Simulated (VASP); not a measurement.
Level of theory: PBE GGA, VASP's PBE PAW potentials (set 64) (plane waves; VASP 6.6.1).

VASP input:

INCAR:
```
SYSTEM = NbN
PREC = Accurate
ENCUT = 620
EDIFF = 1E-6
NELM = 100
ALGO = Normal
LREAL = .FALSE.
LASPH = .TRUE.
ISMEAR = 1
SIGMA = 0.1
GGA = PE
LMAXMIX = 4
LWAVE = .FALSE.
LCHARG = .FALSE.
IBRION = 2
ISIF = 3
NSW = 40
EDIFFG = -0.02
PSTRESS = 300
```

**KPOINTS**
```
Automatic mesh
0
G
  15 15 15
0 0 0
```

POSCAR:
```
NbN
1.0
  0.0000000000   2.1503973449   2.1503973449
  2.1503973449   0.0000000000   2.1503973449
  2.1503973449   2.1503973449   0.0000000000
Nb N
1 1
Direct
  0.0000000000   0.0000000000   0.0000000000
  0.5000000000   0.5000000000   0.5000000000
```

POTCAR, in this order: Nb_sv N (PBE.64 set). Program: vasp_std.

The resulting files:

**OUTCAR**
```
 ion  position               nearest neighbor table
   1  0.000  0.000  0.000-   2 2.15   2 2.15   2 2.15   2 2.15   2 2.15   2 2.15
   2  0.500  0.500  0.500-   1 2.15   1 2.15   1 2.15   1 2.15   1 2.15   1 2.15
  LATTYP: Found a face centered cubic cell.
 ALAT       =     4.3007946898
 Subroutine PRICEL returns:
 Original cell was already a primitive cell.
 Subroutine GETGRP returns: Found 48 space group operations
The static configuration has the point symmetry O_h .
The dynamic configuration has the point symmetry O_h .
 Subroutine INISYM returns: Found 48 space group operations
 Subroutine IBZKPT returns following result:
 Found    120 irreducible k-points:

 Following reciprocal coordinates:
            Coordinates               Weight
  0.000000  0.000000  0.000000      1.000000
  0.066667  0.000000  0.000000      8.000000
  0.133333  0.000000  0.000000      8.000000
  0.200000  0.000000  0.000000      8.000000
  0.266667  0.000000  0.000000      8.000000
  0.333333  0.000000  0.000000      8.000000
  0.400000  0.000000  0.000000      8.000000
  0.466667  0.000000  0.000000      8.000000
  0.066667  0.066667  0.000000      6.000000
  0.133333  0.066667  0.000000     24.000000
  0.200000  0.066667  0.000000     24.000000
  0.266667  0.066667  0.000000     24.000000
  0.333333  0.066667  0.000000     24.000000
  0.400000  0.066667  0.000000     24.000000
  0.466667  0.066667  0.000000     24.000000
 -0.466667  0.066667  0.000000     24.000000
 -0.400000  0.066667  0.000000     24.000000
 -0.333333  0.066667  0.000000     24.000000
 -0.266667  0.066667  0.000000     24.000000
 -0.200000  0.066667  0.000000     24.000000
 -0.133333  0.066667  0.000000     24.000000
 -0.066667  0.066667  0.000000     12.000000
  0.133333  0.133333  0.000000      6.000000
  0.200000  0.133333  0.000000     24.000000
  0.266667  0.133333  0.000000     24.000000
  0.333333  0.133333  0.000000     24.000000
  0.400000  0.133333  0.000000     24.000000
  0.466667  0.133333  0.000000     24.000000
 -0.466667  0.133333  0.000000     24.000000
 -0.400000  0.133333  0.000000     24.000000
 -0.333333  0.133333  0.000000     24.000000
 -0.266667  0.133333  0.000000     24.000000
 -0.200000  0.133333  0.000000     24.000000
 -0.133333  0.133333  0.000000     12.000000
  0.200000  0.200000  0.000000      6.000000
  0.266667  0.200000  0.000000     24.000000
  0.333333  0.200000  0.000000     24.000000
  0.400000  0.200000  0.000000     24.000000
  0.466667  0.200000  0.000000     24.000000
 -0.466667  0.200000  0.000000     24.000000
   k-points           NKPTS =    120   k-points in BZ     NKDIM =    120   number of bands    NBANDS=     13
   number of dos      NEDOS =    301   number of ions     NIONS =      2
   total plane-waves  NPLWV =  21952
   dimension x,y,z NGX =    28 NGY =   28 NGZ =   28
   dimension x,y,z NGXF=    56 NGYF=   56 NGZF=   56
   ions per type =               1   1
   PREC   = accura    normal or accurate (medium, high low for compatibility)
   ISTART =      0    job   : 0-new  1-cont  2-samecut
   ICHARG =      2    charge: 1-file 2-atom 10-const
   ISPIN  =      1    spin polarized calculation?
   LNONCOLLINEAR =      F non collinear calculations
   LSORBIT =      F    spin-orbit coupling
   INIWAV =      1    electr: 0-lowe 1-rand  2-diag
   ENCUT  =  620.0 eV  45.57 Ry    6.75 a.u.   6.17  6.17  6.17*2*pi/ulx,y,z
   NELM   =    100;   NELMIN=  2; NELMDL= -5     # of ELM steps
   EDIFF  = 0.1E-05   stopping-criterion for ELM
   LREAL  =      F    real-space projection
   NLSPLINE    = F    spline interpolate recip. space projectors
   LMAXMIX     =    4 max onsite mixed and CHGCAR
...
```

**OSZICAR**
```
       N       E                     dE             d eps       ncg     rms          rms(c)
DAV:   1     0.197223415530E+03    0.19722E+03   -0.11710E+04  3128   0.170E+03
DAV:   2    -0.107897441675E+02   -0.20801E+03   -0.20066E+03  3501   0.551E+02
DAV:   3    -0.231285837659E+02   -0.12339E+02   -0.11721E+02  4505   0.114E+02
DAV:   4    -0.238135503787E+02   -0.68497E+00   -0.68262E+00  4567   0.270E+01
DAV:   5    -0.238380533538E+02   -0.24503E-01   -0.24491E-01  4720   0.406E+00    0.138E+01
DAV:   6    -0.204967696300E+02    0.33413E+01   -0.14889E+01  5144   0.405E+01    0.468E+00
DAV:   7    -0.204051524343E+02    0.91617E-01   -0.66616E-01  4315   0.989E+00    0.304E+00
DAV:   8    -0.203997977319E+02    0.53547E-02   -0.16175E-01  4318   0.440E+00    0.913E-01
DAV:   9    -0.203955471160E+02    0.42506E-02   -0.38677E-02  4450   0.206E+00    0.473E-01
DAV:  10    -0.203956571435E+02   -0.11003E-03   -0.24907E-03  4270   0.709E-01    0.162E-01
DAV:  11    -0.203955591087E+02    0.98035E-04   -0.66376E-04  4018   0.266E-01    0.352E-02
DAV:  12    -0.203955585898E+02    0.51883E-06   -0.30053E-05  4494   0.787E-02    0.774E-03
DAV:  13    -0.203955588667E+02   -0.27687E-06   -0.13093E-06  2706   0.171E-02
   1 F= -.16671669E+02 E0= -.16671643E+02  d E =-.166717E+02
       N       E                     dE             d eps       ncg     rms          rms(c)
DAV:   1    -0.203828265464E+02    0.12732E-01   -0.64880E-02  3240   0.389E+00    0.365E-01
DAV:   2    -0.203813413873E+02    0.14852E-02   -0.45305E-03  3998   0.104E+00    0.135E-01
DAV:   3    -0.203809982070E+02    0.34318E-03   -0.18477E-03  5581   0.470E-01    0.584E-02
DAV:   4    -0.203810332479E+02   -0.35041E-04   -0.53523E-05  4144   0.802E-02    0.318E-02
DAV:   5    -0.203810731747E+02   -0.39927E-04   -0.10255E-04  5373   0.617E-02    0.107E-02
DAV:   6    -0.203810732269E+02   -0.52187E-07   -0.14145E-06  2878   0.113E-02
   2 F= -.16671460E+02 E0= -.16671436E+02  d E =0.208983E-03
       N       E                     dE             d eps       ncg     rms          rms(c)
DAV:   1    -0.203934253294E+02   -0.12352E-01   -0.38803E-02  3210   0.301E+00    0.280E-01
DAV:   2    -0.203925463683E+02    0.87896E-03   -0.27075E-03  3996   0.799E-01    0.106E-01
DAV:   3    -0.203923351444E+02    0.21122E-03   -0.11042E-03  5581   0.364E-01    0.446E-02
DAV:   4    -0.203923496132E+02   -0.14469E-04   -0.32260E-05  4182   0.621E-02    0.242E-02
DAV:   5    -0.203923619643E+02   -0.12351E-04   -0.57645E-05  5355   0.449E-02    0.807E-03
DAV:   6    -0.203923623486E+02   -0.38429E-06   -0.80967E-07  2249   0.943E-03
   3 F= -.16671693E+02 E0= -.16671667E+02  d E =-.239000E-04
```

### OUTCAR
```
------------------------ aborting loop because EDIFF is reached ----------------------------------------
  FORCE on cell =-STRESS in cart. coord.  units (eV):
  Direction    XX          YY          ZZ          XY          YZ          ZX
  --------------------------------------------------------------------------------------
  Total        3.7302658      3.7302658      3.7302658     -0.0000000      0.0000000     -0.0000000
  in kB      300.7737719    300.7737719    300.7737719     -0.0000000      0.0000000     -0.0000000
  external PRESSURE =       0.7737719 kB  Pullay stress =     300.0000000 kB
  volume of cell :       19.87
      direct lattice vectors                 reciprocal lattice vectors
    -0.000000000  2.149777279  2.149777279    -0.232582233  0.232582233  0.232582233
     2.149777279  0.000000000  2.149777279     0.232582233 -0.232582233  0.232582233
     2.149777279  2.149777279  0.000000000     0.232582233  0.232582233 -0.232582233
  FREE ENERGIE OF THE ION-ELECTRON SYSTEM (eV)
  ---------------------------------------------------
  free  energy   TOTEN  =       -20.3923623486 eV

  energy  without entropy=      -20.3922839721  energy(sigma->0) =      -20.39233622
  enthalpy is  TOTEN    =       -16.6716930277 eV   P V=        3.7206693210

 reached required accuracy - stopping structural energy minimisation
```
(Selected blocks of OUTCAR.)

### CONTCAR
```
NbN
   1.00000000000000
    -0.0000000000000000    2.1497772785880374    2.1497772785880374
     2.1497772785880374    0.0000000000000000    2.1497772785880374
     2.1497772785880374    2.1497772785880374    0.0000000000000000
  Nb              N
     1     1
Direct
     0.0000000000000000    0.0000000000000000    0.0000000000000000
     0.5000000000000000    0.5000000000000000    0.5000000000000000
```

The compound is NbN in the rock salt structure, the cubic δ form, which competes with hexagonal ones. This run relaxes it under an external pressure of 30 GPa. Symmetry was kept, so distortions that lower it aren't found. VASP warned that the highest band is occupied, so more bands are needed.
